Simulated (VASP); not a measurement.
# Ti7SnO16 (P1) in VASP: single point with PBE0

Aim: the single point of Ti7SnO16 with PBE0.

Program: VASP 6.6.1. These are calculated values, not measurements. Logs are shortened: lines on timing, memory, paths and dates and some standing lists are left out, and cuts for length are marked.

### Step 1. The cell of the first run

The typed cell holds 72 atoms: a = 9.224 Å, b = 9.224 Å, c = 8.962 Å, α = 90.00°, β = 90.00°, γ = 90.00°.

### Step 2. Single point, PBE0

The input, POSCAR:

```
Ti7SnO16
1.0
    9.2238000000      0.0000000000      0.0000000000
    0.0000000000      9.2238000000      0.0000000000
    0.0000000000      0.0000000000      8.9622000000
Ti O Sn
21 48 3
Direct
    0.9982970605      0.0020615841      0.9999381927
    0.2473202800      0.2487464804      0.1682593584
    0.9985531070      0.0026163663      0.3347141129
    0.2467640995      0.2509353447      0.4997788842
    0.0010641504      0.9979412595      0.6665331111
    0.2527904353      0.2491616022      0.8322529518
    0.0040650911      0.5004069128      0.0003850169
    0.2479503738      0.7484018737      0.1654612102
    0.9991181572      0.5065295113      0.3317155348
    0.0000207633      0.5001299069      0.6679237920
    0.2495473385      0.7479415184      0.8351174375
    0.5045738902      0.9938925197      0.9966268287
    0.7516234232      0.2519480160      0.1623851556
    0.4986988932      0.0033705640      0.3298262643
    0.7483205721      0.2488928694      0.4991348321
    0.5011683851      0.4993403141      0.0050245084
    0.7488948690      0.7520941747      0.1632783049
    0.5015447762      0.5008761367      0.3332118554
    0.7502853494      0.7512851498      0.4994649076
    0.4990198726      0.5005380814      0.6692916236
    0.7491885383      0.7489111665      0.8363421534
    0.1520105578      0.1558573218      0.0000544851
    0.3438338322      0.3471709990      0.0024452227
    0.0996494620      0.4032639027      0.1687912050
    0.4030894962      0.0907296285      0.1654911743
    0.1547555935      0.1498812482      0.3368635307
    0.3464496947      0.3460462377      0.3324521885
    0.0994421308      0.4014663342      0.4998788802
    0.4016018412      0.0958544373      0.4987978396
    0.1530734913      0.1558295736      0.6627129575
    0.3487744618      0.3490045671      0.6639868393
    0.0988843755      0.4039304848      0.8375375054
    0.4077900379      0.0995368736      0.8335851874
    0.1531834746      0.6544535413      0.9970713899
    0.3436117258      0.8446984221      0.9994537300
    0.0971122351      0.9038057225      0.1700310263
    0.4053675540      0.5962292916      0.1623543976
    0.1547489901      0.6532304224      0.3293049733
    0.3451358668      0.8471018411      0.3319988045
    0.0967916205      0.9033807561      0.5021541518
    0.4043583906      0.5978834311      0.5024998758
    0.1543667994      0.6555692355      0.6648269309
    0.3446642465      0.8446473351      0.6645225958
    0.0989802495      0.9004640191      0.8321760059
    0.3996546100      0.6011069468      0.8336730459
    0.6539147212      0.1478091163      0.0011506008
    0.8454311965      0.3462845265      0.9995922650
    0.5962364801      0.4026286833      0.1675084177
    0.9026382550      0.0979030431      0.1686434576
    0.6531006859      0.1537082882      0.3307243076
    0.8426803678      0.3454374921      0.3345214684
    0.5945656340      0.4002800668      0.5021531705
    0.9044070849      0.0975883518      0.4980871822
    0.6525315045      0.1532533073      0.6701348139
    0.8511592558      0.3484671173      0.6685184236
    0.5958738195      0.4052935420      0.8326527545
    0.9077470916      0.0968112250      0.8336951631
    0.6532332261      0.6509490470      0.9996771542
    0.8449860334      0.8466193480      0.0000747838
    0.5956269068      0.8978002233      0.1688261741
    0.9079712189      0.5956257141      0.1662448255
    0.6490777202      0.6529209397      0.3338991734
    0.8483441905      0.8460637324      0.3305961133
    0.5945091314      0.9050782360      0.5033683047
    0.9028824632      0.5979355483      0.4994177535
    0.6509342728      0.6486747029      0.6660696128
    0.8486650911      0.8450985072      0.6664490013
    0.5953753107      0.9039601223      0.8375151985
    0.9018366446      0.5977029905      0.8313665323
    0.2527170161      0.7484249211      0.5063397141
    0.4985844746      0.9975835758      0.6670235400
    0.7484477574      0.2488801740      0.8296055760
```

The input, INCAR.step1:

```
SYSTEM = Ti7SnO16
PREC = Accurate
ENCUT = 520
EDIFF = 1E-5
ISMEAR = 0
SIGMA = 0.05
LREAL = Auto
LASPH = .True.
NELM = 80
ALGO = Normal
ISIF = 2
LWAVE = .True.
GGA = PE
NBANDS = 333
LUSENCCL = .False.
```

The input, INCAR.step2:

```
SYSTEM = Ti7SnO16
PREC = Accurate
ENCUT = 520
EDIFF = 1E-6
ISMEAR = 0
SIGMA = 0.05
LREAL = Auto
LASPH = .True.
NELM = 80
ALGO = Normal
ISIF = 2
LWAVE = .False.
LCHARG = .True.
GGA = PE
LHFCALC = .True.
AEXX = 0.25
PRECFOCK = Fast
LELF = .True.
LVHAR = .True.
ISTART = 1
NBANDS = 333
LUSENCCL = .False.
```

The input, KPOINTS:

```
regular mesh
0
Gamma
  1 1 1
  0 0 0
```

Potentials or basis: VASP PAW PBE potentials, release 64 (Ti_sv, O, Sn_d).

On the command line:

```console
$ cat potpaw_PBE.64/Ti_sv/POTCAR potpaw_PBE.64/O/POTCAR potpaw_PBE.64/Sn_d/POTCAR > POTCAR
$ cp INCAR.step1 INCAR
$ mpirun -np 1 vasp_gam > vasp.out
$ cp INCAR.step2 INCAR
$ mpirun -np 1 vasp_gam > vasp.out
```

OUTCAR:

```text
SYSTEM = Ti7SnO16
   PREC = Accurate
   ENCUT = 520
   EDIFF = 1E-6
   ISMEAR = 0
   LREAL = Auto
   LASPH = .True.
   NELM = 80
   ISIF = 2
   GGA = PE
   LHFCALC = .True.
   AEXX = 0.25
   PRECFOCK = Fast
   ISTART = 1

 ion  position               nearest neighbor table
   1  0.998  0.002  1.000-  57 1.92  49 1.96  36 1.99  44 2.00  22 2.01  59 2.01
   2  0.247  0.249  0.168-  22 1.94  27 1.95  23 1.96  26 1.96  24 1.97  25 2.05
   3  0.999  0.003  0.335-  53 1.91  49 1.94  36 1.96  40 1.98  26 1.98  63 2.00
   4  0.247  0.251  0.500-  30 1.91  26 1.93  28 1.94  27 1.97  31 1.97  29 2.02
   5  0.001  0.998  0.667-  40 1.93  57 1.95  44 1.96  53 1.98  67 1.99  30 2.02
   6  0.253  0.249  0.832-  23 1.96  22 1.97  30 1.97  31 1.98  33 1.99  32 2.01
   7  0.004  0.500  0.000-  32 1.92  61 1.94  24 1.96  34 1.98  69 2.00  47 2.04
   8  0.248  0.748  0.165-  38 1.91  35 1.94  34 1.95  39 1.96  36 2.00  37 2.02  70 3.06
   9  0.999  0.507  0.332-  61 1.89  65 1.94  38 1.97  24 1.97  28 2.02  51 2.07
  10  0.000  0.500  0.668-  69 1.94  55 1.96  65 1.97  32 1.98  28 1.98  42 2.02
  11  0.250  0.748  0.835-  34 1.91  35 1.93  45 1.94  42 1.96  43 1.98  44 1.98  70 2.95
  12  0.505  0.994  0.997-  68 1.85  60 1.97  33 1.97  46 1.98  25 1.99  35 2.02  71 2.95
  13  0.752  0.252  0.162-  47 1.91  46 1.96  51 1.96  50 1.98  49 1.99  48 2.00  72 2.98
  14  0.499  0.003  0.330-  25 1.90  29 1.96  60 1.96  50 1.99  64 2.01  39 2.02  71 3.02
  15  0.748  0.249  0.499-  51 1.93  50 1.95  54 1.98  52 1.99  53 2.01  55 2.01  72 2.96
  16  0.501  0.499  0.005-  37 1.89  48 1.92  56 1.98  58 1.98  23 2.02  45 2.03
  17  0.749  0.752  0.163-  59 1.92  58 1.95  60 1.95  63 1.96  62 2.01  61 2.06
[... 50 lines left out ...]
  68  0.595  0.904  0.838-  12 1.85  71 1.97  21 2.01
  69  0.902  0.598  0.831-  10 1.94  21 1.98   7 2.00
  70  0.253  0.748  0.506-  43 1.88  42 1.89  41 1.97  39 2.00  38 2.03  40 2.03  11 2.95   8 3.06
                            71 3.54
  71  0.499  0.998  0.667-  64 1.91  33 1.95  68 1.97  29 1.97  43 2.00  54 2.02  12 2.95  14 3.02
                            70 3.54  72 3.58
  72  0.748  0.249  0.830-  54 1.90  55 1.96  47 1.98  46 2.00  56 2.02  57 2.03  15 2.96  13 2.98
                            71 3.58

  LATTYP: Found a simple tetragonal cell.
 ALAT       =     9.2238000000
 C/A-ratio  =     0.9716385871

  Lattice vectors:

 A1 = (   9.2238000000,   0.0000000000,   0.0000000000)
 A2 = (   0.0000000000,   9.2238000000,   0.0000000000)
 A3 = (   0.0000000000,   0.0000000000,   8.9622000000)

Analysis of symmetry for initial positions (statically):
=====================================================================
 Subroutine PRICEL returns:
 Original cell was already a primitive cell.

 Routine SETGRP: Setting up the symmetry group for a
 simple tetragonal supercell.

 Subroutine GETGRP returns: Found  1 space group operations
[... 253 lines left out ...]
     AMIX_MAG =   1.60;   BMIX_MAG =  1.00
  volume/ion in A,a.u.               =      10.59        71.47
  Fermi-wavevector in a.u.,A,eV,Ry     =   1.496136  2.827287 30.455587  2.238422
  Thomas-Fermi vector in A             =   2.608191
   LORBIT       =      0    0 simple, 1 ext, 2 COOP (PROOUT), +10 PAW based schemes
   GGA     = PE    functional components
   LHFCALC =     T    Hartree Fock is set to
   PRECFOCK=fast      Normal, Fast or Accurate (Low or Medium for compatibility)
   ENCUT4O =  -1.0   cutoff for four orbital integrals eV
   NKREDX  =     1    reduce k-point grid by
   NKREDY  =     1    reduce k-point grid by
   NKREDZ  =     1    reduce k-point grid by
   AEXX    =    0.2500 exact exchange contribution
   HFSCREEN=    0.0000 screening length (either q_TF or 0.3 A-1)
   HFSCREENC=   0.0000 screening length for correlation (either q_TF or 0.3 A-1)
   ENCUTFOCK=  -1.0 apply spherical cutoff to Coloumb kernel
   IVDW    =     0    specifies the selected vdW correction
   LEPSILON=     F    determine dielectric tensor
   LRPA    =     F    only Hartree local field effects (RPA)
 non-spin polarized calculation
 Gauss-broadening in eV      SIGMA  =   0.05
  energy-cutoff  :      520.00
  volume of cell :      762.49
 maximum number of plane-waves:     10271
 NGX is ok and might be reduce to    70
  NGX = 36; NGY = 36; NGZ = 36

 number of electron     582.0000006 magnetization

 Free energy of the ion-electron system (eV)
  ---------------------------------------------------
  ext. energy  EPLUGINS =         0.00000000
  ---------------------------------------------------
  free energy    TOTEN  =      -815.50498767 eV

  energy without entropy =     -815.50498767  energy(sigma->0) =     -815.50498767

 E-fermi :   4.0548     XC(G=0):  -8.9564

 val. band max:        3.6541001157   @ k =   0.0000   0.0000   0.0000
 cond. band min:       7.7995175297   @ k =   0.0000   0.0000   0.0000
 fundamental gap:      4.1454174140
 Fermi energy:         4.0547551016

 k-point     1 :       0.0000    0.0000    0.0000
  band No.  band energies     occupation
      1     -57.9510      2.00000
      2     -57.9011      2.00000
      3     -57.8895      2.00000
      4     -57.8193      2.00000
      5     -57.7999      2.00000
      6     -57.7669      2.00000
[... 295 lines left out ...]
    302       8.3220      0.00000
    303       8.3734      0.00000
 [bands above 303 left out]

------------------------ aborting loop because EDIFF is reached ----------------------------------------

  FORCE on cell =-STRESS in cart. coord.  units (eV):
  Direction    XX          YY          ZZ          XY          YZ          ZX
  --------------------------------------------------------------------------------------
  -------------------------------------------------------------------------------------
  Total       -1.8125833     -2.1766933      2.7063597     -0.0099272      1.8134481     -1.1380953
  in kB       -3.8086772     -4.5737606      5.6867183     -0.0208595      3.8104943     -2.3914143
  external PRESSURE =      -0.8985732 kB  Pullay stress =       0.0000000 kB

 VOLUME and BASIS-vectors are now :
 -----------------------------------------------------------------------------
  energy-cutoff  :      520.00
  volume of cell :      762.49
      direct lattice vectors                 reciprocal lattice vectors
     9.223800000  0.000000000  0.000000000     0.108415187  0.000000000  0.000000000
     0.000000000  9.223800000  0.000000000     0.000000000  0.108415187  0.000000000
     0.000000000  0.000000000  8.962200000     0.000000000  0.000000000  0.111579746

 POSITION                                       TOTAL-FORCE (eV/Angst)
 -----------------------------------------------------------------------------------
      9.20809      0.01902      8.96165         0.850655      0.013084      0.281479
      2.28123      2.29439      1.50797         0.411105      0.116847      0.061908
      9.21045      0.02413      2.99977         0.433530     -0.291427     -0.072064
      2.27610      2.31458      4.47912         0.491320      0.096190     -0.101792
      0.00982      9.20481      5.97360         0.450179     -0.241470     -0.215969
      2.33169      2.29822      7.45882         0.297637      0.125615      0.076367
[... 64 lines left out ...]
      4.59884      9.20151      5.97800        -0.628774      0.568430     -0.409832
      6.90353      2.29562      7.43509         0.361028      0.526890      1.577938
 -----------------------------------------------------------------------------------
    total drift:                               -0.020002     -0.046341     -0.016099

  FREE ENERGIE OF THE ION-ELECTRON SYSTEM (eV)
  ---------------------------------------------------
  free  energy   TOTEN  =      -815.5049876713 eV

  energy  without entropy=     -815.5049876713  energy(sigma->0) =     -815.50498767
```

Run time: 7.5 min. Hardware: 1 × NVIDIA H100 80GB with 1 thread of Intel Xeon Platinum 8481C at 2.70GHz (Sapphire Rapids), shared host; peak memory 1.6 GiB.

What came out:

- Free energy: -815.5050 eV
- Pressure: -0.1 GPa
- Largest force: 3.959 eV/Å
- Band gap on the k mesh: 4.15 eV

Forces on the atoms (eV/Å):
```
Ti   0.851  0.013  0.281
Ti   0.411  0.117  0.062
Ti   0.434 -0.291 -0.072
Ti   0.491  0.096 -0.102
Ti   0.450 -0.241 -0.216
Ti   0.298  0.126  0.076
Ti   0.041 -0.390 -0.151
Ti   0.294  0.907  0.174
Ti   0.347 -0.339  0.426
Ti   0.183 -0.207 -0.326
Ti   0.240  0.062  0.464
Ti  -0.685  0.685  1.649
Ti   0.040 -0.110  1.233
Ti  -0.755  0.003 -0.054
Ti  -0.111  0.314 -1.277
Ti  -0.596 -0.279 -0.542
Ti  -0.171  0.086  0.992
Ti  -0.286 -0.165  0.747
Ti  -0.515  0.195  0.069
Ti  -0.141  0.007 -0.133
Ti   0.190 -0.578 -0.987
O   -0.234 -0.479 -0.160
O    0.363  0.003 -0.226
O   -0.380  0.038 -0.218
O   -0.111  0.402 -0.033
O   -0.216  0.100 -0.492
O    0.132  0.137 -0.277
O   -0.519  0.633 -0.025
O   -0.759  0.934 -1.463
O   -0.081 -0.306  0.760
O   -0.373 -0.392  0.575
O   -0.193  0.163 -0.307
O   -1.437  1.061  1.713
O   -0.582 -0.522  0.348
O    0.477  0.383 -0.053
O   -0.206  0.026 -0.594
O   -0.179  0.089  0.311
O   -1.088 -1.097 -0.642
O    0.874  0.601 -1.317
O   -1.195  1.024 -0.060
O    1.355 -1.549 -0.505
O   -2.158 -2.140  2.533
O    1.065  1.183  3.109
O   -0.632  0.668  0.188
O    0.517 -0.592  0.115
O   -0.691 -0.652  1.163
O    1.026  1.039  1.285
O    0.082  0.013 -0.204
O    0.131 -0.093 -0.397
O   -0.030 -0.145  0.279
O    0.340  0.313 -0.075
O    0.199  0.047 -0.294
O   -0.295 -0.002  0.408
O   -0.183 -0.499 -2.463
O    0.777  0.779 -1.810
O   -0.915  0.764  0.332
O    0.591 -0.889  0.135
O    0.290  0.237 -0.014
O    0.036  0.033 -0.053
O    0.381 -0.107 -0.404
O   -0.558  0.305 -0.059
O    0.495  0.107 -0.128
O   -0.408 -0.300  0.133
O    2.005 -1.851 -2.227
O    0.191 -0.098  0.001
O    0.634  0.904  0.171
O   -0.446  0.038  0.172
O    1.559 -1.686  0.861
O    0.109 -0.037  0.340
Sn  -0.501  0.307 -3.915
Sn  -0.629  0.568 -0.410
Sn   0.361  0.527  1.578
```

Levels at points of the mesh, in eV from the valence-band top:
| k point | band 287 | band 288 | band 289 | band 290 | band 291 | band 292 | band 293 | band 294 | band 295 | band 296 |
| --- | --- | --- | --- | --- | --- | --- | --- | --- | --- | --- |
| (0.00, 0.00, 0.00) | -0.77 | -0.73 | -0.49 | -0.47 | 0.00 | 4.15 | 4.31 | 4.40 | 4.44 | 4.48 |

Caveat: the k points lie up to 0.70 Å⁻¹ apart; the PAW data sets were made with another functional, which shifts forces and pressure a little; spin-orbit coupling is left out, which moves the levels of the heavy elements.
